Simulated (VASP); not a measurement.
An input for the unnamed code (written as the equivalent of a VASP run, and not itself run):

Unnamed-code input:
```yaml
crystal:
  lattice:
    - [0.0000000, 2.5666594, 2.5666594]
    - [2.5666594, 0.0000000, 2.5666594]
    - [2.5666594, 2.5666594, 0.0000000]
  atoms:
    - { symbol: Be, position: [0.0000000, 1.0000000, 1.0000000] }
    - { symbol: Se, position: [0.2792209, 0.2792209, 0.2207791] }
kpoints:
  mp_grid: { grid: [8, 8, 8] }
hamiltonian:
  xc: pbesol
  pseudopotentials: { kind: paw }
scf:
  occupations: { method: gaussian, width: 0.05 }
  max_iter: 100
output: { forces: true, stress: true, eigenvalues: true }
```

Task: Translate this input to VASP (INCAR, KPOINTS, POSCAR, choice of POTCAR).

Result: This is not unique; one that fits is 
**INCAR**
```
# general
SYSTEM  = BeSe
PREC    = Accurate
ENCUT   = 480
LREAL   = F
LASPH   = T

# electronic loop
EDIFF   = 1E-7
NELM    = 100
ALGO    = Normal
LMAXMIX = 4

# smearing
ISMEAR  = 0
SIGMA   = 0.05

# functional
GGA     = PS

# ions
ISIF    = 2

# output
LWAVE   = F
LCHARG  = F
```

### KPOINTS
```
Automatic mesh
0
G
 8 8 8
0 0 0
```

POSCAR:
```
BeSe
1
   -0.0000000000     2.5666593976     2.5666593976
    2.5666593976    -0.0000000000     2.5666593976
    2.5666593976     2.5666593976     0.0000000000
Be Se
1 1
Direct
  0.0000000000   1.0000000000   1.0000000000
  0.2792208620   0.2792208620   0.2207791380
```

POTCAR, in this order: Be Se (PBE.64 set). Program: vasp_std.

The two are equivalent in intent, not identical: each code has its own PAW files, so the cut-off isn't converted (ENCUT is set for VASP's; basis.ecutwfc is left out, and the unnamed code then takes the one that its files recommend); the unnamed code stops its SCF on the density residual and VASP on the energy change (EDIFF).

The compound is BeSe in the zinc blende structure. This cell was strained or had an atom moved on purpose.
